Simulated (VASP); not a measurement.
Output of a VASP run:

File OSZICAR:
```
       N       E                     dE             d eps       ncg     rms          rms(c)
DAV:   1     0.360535870677E+03    0.36054E+03   -0.20520E+04  2632   0.180E+03
DAV:   2     0.764047745100E+01   -0.35290E+03   -0.34600E+03  2488   0.482E+02
DAV:   3    -0.163666661241E+02   -0.24007E+02   -0.23483E+02  3268   0.124E+02
DAV:   4    -0.170707036607E+02   -0.70404E+00   -0.69302E+00  2892   0.184E+01
DAV:   5    -0.170841960124E+02   -0.13492E-01   -0.13390E-01  2836   0.299E+00    0.162E+01
DAV:   6    -0.204604896125E+02   -0.33763E+01   -0.75773E+01  3128   0.734E+01    0.232E+01
DAV:   7    -0.148092656742E+02    0.56512E+01   -0.45879E+01  3128   0.533E+01    0.425E+00
DAV:   8    -0.148122093507E+02   -0.29437E-02   -0.13685E+00  2650   0.838E+00    0.147E+00
DAV:   9    -0.148111852455E+02    0.10241E-02   -0.11461E-01  3282   0.257E+00    0.530E-01
DAV:  10    -0.148127162182E+02   -0.15310E-02   -0.14559E-02  3056   0.107E+00    0.138E-01
DAV:  11    -0.148127883314E+02   -0.72113E-04   -0.16393E-03  3116   0.425E-01    0.586E-02
DAV:  12    -0.148127394732E+02    0.48858E-04   -0.11395E-04  2998   0.961E-02    0.111E-02
DAV:  13    -0.148127330468E+02    0.64264E-05   -0.15628E-05  3160   0.230E-02    0.440E-03
DAV:  14    -0.148127294989E+02    0.35479E-05   -0.80934E-07  2714   0.681E-03    0.289E-03
DAV:  15    -0.148127310345E+02   -0.15356E-05   -0.49319E-07  2756   0.380E-03    0.602E-04
DAV:  16    -0.148127309529E+02    0.81595E-07   -0.36784E-08  1292   0.135E-03
   1 F= -.14812731E+02 E0= -.14812731E+02  d E =0.000000E+00
```

### OUTCAR
```
------------------------ aborting loop because EDIFF is reached ----------------------------------------
  FORCE on cell =-STRESS in cart. coord.  units (eV):
  Direction    XX          YY          ZZ          XY          YZ          ZX
  --------------------------------------------------------------------------------------
  Total        0.0058656      0.0058656      0.0622123      0.0000000     -0.0000000      0.0000000
  in kB        0.1493083      0.1493083      1.5836112      0.0000000     -0.0000000      0.0000000
  external PRESSURE =       0.6274093 kB  Pullay stress =       0.0000000 kB
  volume of cell :       62.94
      direct lattice vectors                 reciprocal lattice vectors
     1.940342571 -3.360771356  0.000000000     0.257686456 -0.148775369  0.000000000
     1.940342571  3.360771356  0.000000000     0.257686456  0.148775369  0.000000000
     0.000000000  0.000000000  4.826039571     0.000000000  0.000000000  0.207209242
 POSITION                                       TOTAL-FORCE (eV/Angst)
 -----------------------------------------------------------------------------------
      0.00000      0.00000      2.41302        -0.000000      0.000000      0.000000
      0.00000      0.00000      0.00000        -0.000000      0.000000      0.000000
      1.94034      1.12026      1.20651         0.000000      0.000000      0.000000
      1.94034     -1.12026      3.61953        -0.000000     -0.000000     -0.000000
 -----------------------------------------------------------------------------------
    total drift:                                0.000000      0.000000      0.000000
  FREE ENERGIE OF THE ION-ELECTRON SYSTEM (eV)
  ---------------------------------------------------
  free  energy   TOTEN  =       -14.8127309529 eV

  energy  without entropy=      -14.8127309529  energy(sigma->0) =      -14.81273095

 total charge

# of ion       s       p       d       tot
------------------------------------------
    1        0.318   6.281   5.251  11.850
    2        0.318   6.281   5.251  11.850
    3        1.239   1.500   0.065   2.804
    4        1.239   1.500   0.065   2.804
--------------------------------------------------
tot          3.114  15.562  10.632  29.308

 Electric field gradients after diagonalization (V/A^2)
 (convention: |V_zz| > |V_xx| > |V_yy|)
----------------------------------------------------------------------
 ion       V_xx      V_yy      V_zz     asymmetry (V_yy - V_xx)/ V_zz
----------------------------------------------------------------------
   1      -5.362    -5.348    10.710       0.001
   2      -5.362    -5.348    10.710       0.001
   3     -37.078   -37.078    74.156       0.000
   4     -37.078   -37.078    74.156       0.000
```
(Selected blocks of OUTCAR.)

POSCAR:
```
MnAs
1
    1.9403425711    -3.3607713563    -0.0000000000
    1.9403425711     3.3607713563    -0.0000000000
   -0.0000000000    -0.0000000000     4.8260395711
Mn As
2 2
Direct
  0.0000000000   1.0000000000   0.5000000000
  0.0000000000   1.0000000000   0.0000000000
  0.3333330000   0.6666670000   0.2500000000
  0.6666670000   0.3333330000   0.7500000000
```

Problem. Reconstruct the remaining input files.

Solution. One answer among several that fit: the input of the run itself, vdW-DF2, plane waves, VASP's PBE PAW potentials (set 64).

**INCAR**
```
# general
SYSTEM   = MnAs
PREC     = Accurate
ENCUT    = 520
LREAL    = .FALSE.
LASPH    = .TRUE.

# electronic loop
EDIFF    = 1E-7
NELM     = 100
ALGO     = Normal
LMAXMIX  = 4

# smearing
ISMEAR   = -5

# functional
GGA      = ML
LUSE_VDW = .TRUE.
AGGAC    = 0.0
ZAB_VDW  = -1.8867

# ions
ISIF     = 2

# output
LWAVE    = .FALSE.
LCHARG   = .TRUE.
LORBIT   = 11
NEDOS    = 601

# other
LEFG     = .TRUE.
```

### KPOINTS
```
Automatic
0
Gamma
 10 10 7
```

POTCAR, in this order: Mn_pv As (PBE.64 set). Program: vasp_std.

For a metal the tetrahedron method with Blöchl corrections gives inexact stress and forces.

The compound is MnAs in the NiAs type structure. It was relaxed first, which changed the volume by -8 %. The run is not spin-polarised, so no magnetic state was tried.
